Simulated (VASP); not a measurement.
OSZICAR of a VASP run on BaF2 (fluorite):

OSZICAR:
```
       N       E                     dE             d eps       ncg     rms          rms(c)
DAV:   1     0.156064731137E+03    0.15606E+03   -0.13307E+04   512   0.139E+03
DAV:   2    -0.127239529874E+02   -0.16879E+03   -0.16621E+03   656   0.290E+02
DAV:   3    -0.188128774591E+02   -0.60889E+01   -0.60820E+01   680   0.647E+01
DAV:   4    -0.189019733973E+02   -0.89096E-01   -0.89086E-01   656   0.675E+00
DAV:   5    -0.189054661024E+02   -0.34927E-02   -0.34927E-02   720   0.892E-01    0.852E+00
DAV:   6    -0.170986310322E+02    0.18068E+01   -0.10027E+01   512   0.249E+01    0.425E+00
DAV:   7    -0.170957823592E+02    0.28487E-02   -0.36861E-01   648   0.552E+00    0.215E+00
DAV:   8    -0.171136614636E+02   -0.17879E-01   -0.58110E-02   560   0.293E+00    0.281E-01
DAV:   9    -0.171222056935E+02   -0.85442E-02   -0.14814E-02   624   0.882E-01    0.149E-01
DAV:  10    -0.171248020094E+02   -0.25963E-02   -0.38869E-03   536   0.455E-01    0.421E-02
DAV:  11    -0.171247975241E+02    0.44852E-05   -0.40000E-04   696   0.157E-01    0.224E-02
DAV:  12    -0.171248132049E+02   -0.15681E-04   -0.83553E-05   512   0.679E-02    0.279E-03
DAV:  13    -0.171248137029E+02   -0.49791E-06   -0.17408E-06   584   0.101E-02
   1 F= -.17516809E+02 E0= -.17516809E+02  d E =-.175168E+02
```

Q: Which electronic solver shows in the log?

A: It is blocked Davidson (ALGO = Normal, or the opening steps of other solvers). The INCAR had ALGO = Normal.

Q: Can the final energy be trusted as converged?

A: The calculation finished and met its thresholds. It stopped with EDIFF = 1E-6, NELM = 100, NSW = 60 and EDIFFG = -0.02 after 1 ionic step (PBE GGA with D3 dispersion (Becke-Johnson damping), plane waves, VASP's PBE PAW potentials (set 64)).

The compound is BaF2 in the fluorite structure. It was relaxed first. The start is the result of an earlier pass.
